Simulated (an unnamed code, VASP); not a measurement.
# Cross-check of Al30Si12AsO71 (amorphous 46SiO2-54Al2O3 (mol %)) between VASP and the unnamed code, part 2 of 2

Aim: how closely do two programs agree when they are given the same cell, functional and k mesh? Of the first pair: The structure shown is the start of the unnamed-code relaxation below; VASP solves that cell, so the two are compared at the walk's first step.

VASP 6.6.1 and the unnamed code.

So far. Step 3 (VASP: single point, PBE, start cell, pair 1): The run ends at a pressure of 1.66 GPa, with forces up to 5.1 eV/Å.

**4. Side by side**

Known differences besides the potentials themselves: VASP starts from the moments at which the unnamed code ended; the data sets hold 579 valence electrons in the unnamed code (on its default PAW (the set named soft_2) files) and 569 in VASP; the cutoff is 420 eV in the unnamed code and 520 eV in VASP (PREC = Accurate, projectors in real space). Total energies have different zeros and are not compared.

Forces on 7 of the 114 atoms, those with the largest forces and the largest differences (eV/Å; atoms numbered as in POSCAR):

```tsv
atom	unnamed code x, y, z	VASP x, y, z
Si1	-1.284, 0.634, -0.851	-1.256, 0.564, -0.868
Si3	1.306, 0.089, -0.482	1.250, 0.083, -0.518
As13	0.866, -1.587, 0.727	0.993, -1.916, 0.818
O61	-1.133, 3.660, 1.994	-1.297, 4.287, 2.364
O73	0.595, -2.173, 2.739	0.626, -2.361, 2.958
O81	2.392, 0.640, -3.571	2.791, 0.675, -3.917
O112	-2.581, -1.287, -2.179	-2.958, -1.410, -2.453
```

The forces differ by 65 meV/Å r.m.s., which is 12.3 % of the r.m.s. force of 0.526 eV/Å (both taken over all components). Moments aren't recorded for both runs of this pair, so they may hold unlike magnetic states.

**5. The unnamed code: relaxation, PBE**

This run makes the geometry at which the two programs are then compared.

The structure compared here is the end of the unnamed-code relaxation.

This is the run of step 2 again, met here at its other cell.

**6. VASP: single point, PBE, relaxed atoms in a fixed cell, pair 2**

The same cell, functional, mesh and smearing now go to VASP, with its own data sets.

INCAR reads:

```
SYSTEM = Al30Si12AsO71
PREC = Accurate
ENCUT = 520
EDIFF = 1E-06
NELM = 200
ISMEAR = -1
SIGMA = 0.025
LREAL = Auto
ALGO = Normal
GGA = PE
NBANDS = 368
ISPIN = 2
MAGMOM = 0 -0 0 -0 0 0 0 -0 0 0 -0 0 0.09 -0 0 -0 0 0 0 0 0 0 0 0 0 0 0 0 0 0 0 0 0 0 0 0 0 0 0 0 0 0 0 0 -0 0 0 0 0 0 0 0 0 0 0 0 0 0 0 0 0.09 0 -0 0 0 0 0.01 0.01 -0 0 0 0 0.2 0 0 0.01 -0 0 0 0 0.15 0 0 0 0 -0 0 0 0 0 -0 -0 0 0 0 0 -0 0 0 0 0 0 0 0 0 0 0 0 0 0 0 0.05 0 0
LORBIT = 11
LWAVE = .FALSE.
LCHARG = .FALSE.
ISIF = 2
LASPH = .TRUE.
GGA_COMPAT = .FALSE.
NCORE = 4
```

POSCAR reads:

```
Al30Si12AsO71
1.0
   11.2458000000      0.0000000000      0.0000000000
    0.0000000000     11.2458000000      0.0000000000
    0.0000000000      0.0000000000     11.2458000000
Si As Al O
12 1 30 71
Direct
    0.0560900000      0.6807800000      0.0246700000
    0.9974300000      0.3864300000      0.4342000000
    0.5296200000      0.6701100000      0.0352500000
    0.5832800000      0.6925600000      0.5172000000
[... 3 atom lines left out ...]
    0.5489600000      0.9242600000      0.1365700000
[... 2 atom lines left out ...]
    0.6935600000      0.5095800000      0.1686800000
[... 1 atom line left out ...]
    0.2900500000      0.6425600000      0.1592000000
    0.3597200000      0.8340600000      0.7872500000
    0.2390200000      0.3802300000      0.3242700000
[... 6 atom lines left out ...]
    0.2159600000      0.9077000000      0.3059000000
[... 1 atom line left out ...]
    0.3277500000      0.0194500000      0.9647000000
[... 2 atom lines left out ...]
    0.0496500000      0.9609500000      0.0544200000
    0.3862300000      0.2491900000      0.1071900000
    0.2010000000      0.8383600000      0.5359400000
[... 2 atom lines left out ...]
    0.3508200000      0.5946200000      0.4489200000
[... 2 atom lines left out ...]
    0.4671600000      0.9175800000      0.4064800000
[... 5 atom lines left out ...]
    0.8665800000      0.7076300000      0.2510200000
[... 8 atom lines left out ...]
    0.4879500000      0.9966100000      0.0194200000
[... 3 atom lines left out ...]
    0.0910600000      0.4278200000      0.3341500000
[... 1 atom line left out ...]
    0.4881700000      0.6592200000      0.4158200000
[... 2 atom lines left out ...]
    0.8669800000      0.8634900000      0.2605400000
[... 1 atom line left out ...]
    0.2338800000      0.7662500000      0.2262000000
[... 1 atom line left out ...]
    0.9223600000      0.7158500000      0.4059000000
[... 3 atom lines left out ...]
    0.2946800000      0.8803200000      0.9170900000
    0.3146200000      0.3007900000      0.4408500000
    0.5622400000      0.5545400000      0.1149800000
    0.5845300000      0.7915200000      0.0899500000
    0.7436000000      0.6192900000      0.2493700000
[... 1 atom line left out ...]
    0.3123200000      0.5192600000      0.3163900000
[... 2 atom lines left out ...]
    0.1439200000      0.9763000000      0.1773600000
    0.3180500000      0.8806300000      0.4319100000
    0.3435500000      0.3201300000      0.9789700000
    0.3300900000      0.6771700000      0.7518800000
[... 1 atom line left out ...]
    0.3836000000      0.6811000000      0.0340700000
    0.4619300000      0.9128200000      0.2500400000
[... 1 atom line left out ...]
    0.0982600000      0.8882700000      0.4172400000
    0.9903200000      0.6095000000      0.9109000000
    0.2381600000      0.6801900000      0.5201400000
[... 10 atom lines left out ...]
    0.2640100000      0.2744000000      0.2120100000
[... 1 atom line left out ...]
    0.9422200000      0.6625200000      0.1181800000
[... 2 atom lines left out ...]
    0.2508800000      0.0747900000      0.3273800000
[... 3 atom lines left out ...]
    0.3693700000      0.4994000000      0.5751400000
[... 1 atom line left out ...]
    0.5734500000      0.6677000000      0.8934000000
    0.0657500000      0.8185100000      0.9954600000
[... 2 atom lines left out ...]
    0.1681600000      0.5993400000      0.0670100000
[... 1 atom line left out ...]
    0.2828700000      0.1066400000      0.8279100000
```

KPOINTS reads:

```
Automatic mesh
0
Gamma
1 1 1
0 0 0
```

PAW data sets: Si, As, Al and O (PBE family, release 64).

Run with:

```sh
mpirun -np 16 vasp_gam
```

Numbers of over 12 decimals in the logs are rounded to 6 here.

What it wrote:

```text
[... set-up lines as in an earlier step ...]
 entering main loop
       N       E                     dE             d eps       ncg     rms          rms(c)
DAV:   1     0.496304822358E+04    0.49630E+04   -0.33242E+05  1496   0.151E+03
DAV:   2    -0.521103438927E+03   -0.54842E+04   -0.52987E+04  1832   0.363E+02
DAV:   3    -0.961518640495E+03   -0.44042E+03   -0.43697E+03  1736   0.109E+02
DAV:   4    -0.970330998787E+03   -0.88124E+01   -0.87711E+01  1752   0.167E+01
[...]
DAV:  18    -0.844969684744E+03   -0.63304E-05   -0.13866E-04  1680   0.232E-02    0.124E-02
DAV:  19    -0.844969685717E+03   -0.97255E-06   -0.10108E-05  1768   0.782E-03    0.899E-03
DAV:  20    -0.844969686271E+03   -0.55465E-06   -0.29879E-06  1304   0.550E-03
   1 F= -.84496969E+03 E0= -.84496969E+03  d E =-.992011E-06  mag=     1.0000
```

Hardware: 16 MPI ranks of Intel Xeon Platinum 8488C (Sapphire Rapids), shared host.

OUTCAR, selected parts (step 6):

```text
  Total       29.0363886      9.2358571    -19.2703318     19.0986055     -6.1019303    -16.1845717
  in kB       32.7101184     10.4043923    -21.7084447     21.5149912     -6.8739562    -18.2322693
  external PRESSURE =       7.1353553 kB  Pullay stress =       0.0000000 kB

 POSITION                                       TOTAL-FORCE (eV/Angst)
 -----------------------------------------------------------------------------------
[...]
4        0.654   0.990   0.000   1.644
    5        0.650   0.980   0.000   1.630
    6        0.647   0.958   0.000   1.605
    7        0.598   0.848   0.000   1.447
    8        0.637   0.954   0.000   1.591
    9        0.641   0.974   0.000   1.615
   10        0.619   0.922   0.000   1.541
   11        0.653   0.997   0.000   1.650
   12        0.648   0.948   0.000   1.595
   13        1.226   1.219   0.249   2.693
   14        0.337   0.413   0.000   0.750
   15        0.346   0.440   0.000   0.786
   16        0.334   0.420   0.000   0.754
[...]
--------------------------------------------------
tot        128.998 282.943   0.249 412.190

 magnetization (x)
# of ion       s       p       d       tot
------------------------------------------
    1        0.003   0.004   0.000   0.007
    2       -0.000  -0.000   0.000  -0.000
    3       -0.000   0.000   0.000  -0.000
    4        0.000  -0.000   0.000  -0.000
    5        0.000   0.000   0.000   0.000
    6        0.000   0.000   0.000   0.000
    7        0.000  -0.000   0.000   0.000
    8       -0.000  -0.000   0.000  -0.000
    9        0.000   0.000   0.000   0.000
   10        0.000   0.000   0.000   0.000
   11       -0.000  -0.000   0.000  -0.000
   12        0.000   0.000   0.000   0.001
   13        0.143   0.087   0.002   0.232
[...]
--------------------------------------------------
tot          0.192   0.615   0.002   0.808

[... 2 parts as in an earlier step ...]

[... 1 further part left out ...]
[key lines of the parts left out:]
E-fermi :   3.1989
```

The run ends at a pressure of 0.71 GPa, with forces up to 0.35 eV/Å.

**7. Side by side**

What differs besides the data sets and the points named for the pairs above, as far as they apply: the data sets hold 579 valence electrons in the unnamed code (on its default PAW (the set named soft_2) files) and 569 in VASP; site moments are counted in spheres of each program's own size. Total energies have different zeros and are not compared.

Both answers:

```tsv
quantity	unnamed code	VASP	difference
total moment (μB)	1.00	1.00	0.00
moment on As13 (μB)	0.09	0.23	-0.14
moment on O73 (μB)	0.20	0.20	0.00
moment on O81 (μB)	0.15	0.16	-0.01
moment on O61 (μB)	0.09	0.09	0.00
moment on O112 (μB)	0.05	0.06	0.00
```

Forces on 7 of the 114 atoms, those with the largest forces and the largest differences (eV/Å; atoms numbered as in POSCAR):

```tsv
atom	unnamed code x, y, z	VASP x, y, z
Si2	-0.010, -0.005, 0.005	-0.083, 0.007, 0.001
Si4	0.002, 0.003, -0.005	0.072, 0.015, -0.031
As13	-0.002, -0.015, -0.008	0.174, -0.289, 0.076
O61	-0.005, 0.003, 0.005	-0.124, 0.276, 0.146
O81	0.004, -0.001, -0.002	0.048, 0.036, -0.103
O109	0.004, 0.017, 0.009	-0.004, 0.088, 0.014
O112	0.002, -0.003, 0.004	-0.091, -0.046, -0.072
```

The forces differ by 33 meV/Å r.m.s., where the r.m.s. force is 0.006 eV/Å in the unnamed code and 0.034 eV/Å in VASP: the atoms lie near their places of rest in the unnamed code, so a percentage would say little (all taken over all components). The two runs ended with unlike total or site moments, perhaps in different magnetic states; the other differences may follow from that, so they don't measure the programs' precision.

**8. Outcome**

| Property | Result |
| --- | --- |
| r.m.s. force difference (single point, PBE, start cell, pair 1) | 12 % of the r.m.s. force |
| difference in total moment (single point, PBE, relaxed atoms in a fixed cell, pair 2) | 0 μB |
| r.m.s. force difference (single point, PBE, relaxed atoms in a fixed cell, pair 2) | 33 meV/Å |

**Reading.** The r.m.s. force difference is 12 % of the r.m.s. force (single point, PBE, start cell, pair 1), beyond the 3 % picked in this series as the mark of a large difference. The data sets hold unlike numbers of valence electrons (579 in the unnamed code and 569 in VASP), so part of the differences may come from the potentials. What causes the difference of the single point, PBE, start cell, pair 1 pair stays open here. The runs of the single point, PBE, relaxed atoms in a fixed cell, pair 2 pair ended with unlike moments, so it says little about numerical agreement. By the marks of this series, far apart in the single point, PBE, relaxed atoms in a fixed cell, pair 2 pair: the r.m.s. force difference, 33 meV/Å. What causes the difference of the single point, PBE, relaxed atoms in a fixed cell, pair 2 pair stays open here. How closely two codes agree says nothing of how well the functional describes the real material.

[Lines on the potential files, build, host, timing and source positions are cut from VASP's logs without a mark.]

[Logs are printed without paths, hosts, clocks, repeated set-up lines and the standing remarks that a program may print on its own settings, such as how far it seeks lower states.]

[Hosts, paths, dates, database ids (printed as entryN), source tags and the programs' standing remarks are cut or masked in the printed files.]

[VASP runs that did not converge can be left out without a line of their own.]
